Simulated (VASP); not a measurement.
A run of VASP 6.6.1 is set up as follows.

File INCAR:

```
SYSTEM = SbP
PREC = Accurate
ENCUT = 520
EDIFF = 1E-6
ISMEAR = 0
SIGMA = 0.1
LREAL = .FALSE.
LASPH = .TRUE.
NELM = 100
ALGO = Normal
ISIF = 2
LWAVE = .FALSE.
LCHARG = .FALSE.
LDIPOL = .TRUE.
IDIPOL = 3
DIPOL = 0.5 0.5 0.500
GGA = PE
IVDW = 12
NBANDS = 12
```

KPOINTS

```
Automatic mesh
0
G
  6 6 1
  0 0 0
```

The input POSCAR:

```
SbP
1.0
    3.5585071308      0.0000000000      0.0000000000
   -1.7792535654      3.0817575748      0.0000000000
    0.0000000000      0.0000000000     28.0000000000
P Sb
1 1
Direct
    0.3333333333      0.6666666667      0.5241607143
    0.6666666667      0.3333333333      0.4758392857
```

Potentials or basis: VASP PAW PBE potentials, release 64 (P, Sb).

Launch:

```bash
$ cat potpaw_PBE.64/P/POTCAR potpaw_PBE.64/Sb/POTCAR > POTCAR
$ mpirun -np 1 vasp_std > vasp.out
```

Problem. Predict the band gap on the k mesh.

Solution. 1.82 eV, indirect (least direct gap 2.14 eV).

Problem. What does it give for the dispersion energy per atom?

Solution. -0.242 eV.

Problem. Predict the largest force.

Solution. 1.952 eV/Å.

Forces in eV/Å, atoms in the order of the input:
```
P    0.000  0.000  1.952
Sb   0.000  0.000 -1.952
```

Caveat: spin-orbit coupling is left out, which moves the levels of the heavy elements. PBE gaps usually lie below the measured ones, often by a third to a half.

The PBE+D3(BJ) single point behind this (2 atoms in its input) took 60 s of wall time on one MPI rank of Intel Xeon Platinum 8259CL (Skylake/Cascade Lake). The host was shared with other jobs, which can slow a run.
